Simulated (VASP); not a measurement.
The level is PBEsol GGA with VASP's PBE PAW potentials (set 64) (plane waves; VASP).

VASP ran on this input.

**KPOINTS**
```
Automatic mesh
0
Gamma
2 4 3
0 0 0
```

File POSCAR:
```
SnS
1
   11.3726540000     0.0000000000     0.0000000000
    0.0000000000     3.9501330000     0.0000000000
    0.0000000000     0.0000000000     4.5251040000
Sn S
4 4
Direct
  0.6216300000   0.2500000000   0.3695400000
  0.3783700000   0.7500000000   0.6304600000
  0.8783700000   0.7500000000   0.8695400000
  0.1216300000   0.2500000000   0.1304600000
  0.3475000000   0.2500000000   0.0106000000
  0.6525000000   0.7500000000   0.9894000000
  0.1525000000   0.7500000000   0.5106000000
  0.8475000000   0.2500000000   0.4894000000
```

**INCAR**
```
# general
SYSTEM  = SnS
PREC    = Accurate
ENCUT   = 300   # plane-wave cut-off (eV)
LREAL   = F   # projection in real space or not
LASPH   = T

# electronic loop
EDIFF   = 1E-6
NELM    = 100
ALGO    = Normal   # blocked Davidson
LMAXMIX = 4   # l cut-off of mixed one-centre charges

# smearing
ISMEAR  = -1   # Fermi-Dirac
SIGMA   = 0.05   # width (eV)

# functional
GGA     = PS   # PBEsol

# ions
ISIF    = 2   # forces and stress, cell fixed

# output
LWAVE   = F
LCHARG  = F
```

POTCAR, in this order: Sn_d S (PBE.64 set). Program: vasp_std.

Problem. What will the output report for the number of irreducible k-points (NKPTS), largest plane-wave count, number of space-group operations, FFT grid (NGX, NGY, NGZ)?

Solution. 
```json
{
 "number of irreducible k-points (NKPTS)": "12",
 "largest_plane_wave_count": "2421",
 "number_of_space_group_operations": "8",
 "FFT grid (NGX, NGY, NGZ)": "64 × 24 × 28"
}
```

The structure comes from a computed database's SnS entry; how it stands against other phases isn't given here. The cell was not relaxed at this level. The k-mesh is coarse (spacing up to 0.46 per Å, 2π included), so energies from this run may not be converged in it; the setup counts above are exact for this input. The run is one of a series of settings (GGA = PS against the base run), some of them coarse on purpose.
